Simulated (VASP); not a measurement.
Wanted: the native input for a VASP 6.6.1 run.

```yaml
Task: single point
Functional: PBE
Potentials_or_basis: VASP PAW PBE potentials, release 64 (Sn_d, Ge_d, Te)
Cutoff: 520 eV
k_mesh: 4 × 4 × 4
Occupations: gaussian, width 0.15 eV
Spin: no spin polarisation
Further_INCAR_settings: PREC = Normal; LREAL = Auto; ALGO = Fast; EDIFF = 1e-05
```

The structure of SnGeTe3 lies in POSCAR:

```
SnGeTe3
1.0
    3.6175710000      2.0886060000      7.3616600000
   -3.6175710000      2.0886060000      7.3616600000
    0.0000000000     -4.1772110000      7.3616600000
Sn Ge Te
2 2 6
Direct
    0.6663460000      0.6663460000      0.6663460000
    0.3336540000      0.3336540000      0.3336540000
    0.9440790000      0.9440790000      0.9440790000
    0.0559210000      0.0559210000      0.0559210000
    0.5628710000      0.2527260000      0.9084980000
    0.2527260000      0.9084980000      0.5628710000
    0.4371290000      0.7472740000      0.0915020000
    0.7472740000      0.0915020000      0.4371290000
    0.9084980000      0.5628710000      0.2527260000
    0.0915020000      0.4371290000      0.7472740000
```

The cell was built by a generator and needn't be a form met in nature.

One way to write it, as run:

INCAR

```
ALGO     = Fast           # electronic algorithm
EDIFF    = 1E-5           # SCF threshold, eV
ENCUT    = 520            # plane-wave cutoff, eV
GGA      = PE             # functional
ISIF     = 2              # what is computed and relaxed
ISMEAR   = 0              # smearing method
LASPH    = T              # aspherical terms in the spheres
LCHARG   = F              # write CHGCAR
LREAL    = Auto         
LWAVE    = F              # write WAVECAR
NELM     = 80             # most SCF steps
PREC     = Normal         # precision mode
SIGMA    = 0.15           # smearing width, eV
```

KPOINTS

```
k-points
0
Gamma
  4 4 4
```

Potentials or basis: VASP PAW PBE potentials, release 64 (Sn_d, Ge_d, Te).

Launch:

```console
$ cat potpaw_PBE.64/Sn_d/POTCAR potpaw_PBE.64/Ge_d/POTCAR potpaw_PBE.64/Te/POTCAR > POTCAR
$ mpirun -np 1 vasp_std > vasp.out
```

Results of the run:

```json
{"Pressure": "0.0 GPa", "Largest force": "0.016 eV/Å", "Band gap on the k mesh": "none (metal or under the smearing width)"}
```

Run time: 3.5 min on 1 thread of AMD EPYC 7R13 Processor (Zen 3) (shared host), peak memory 0.39 GiB.
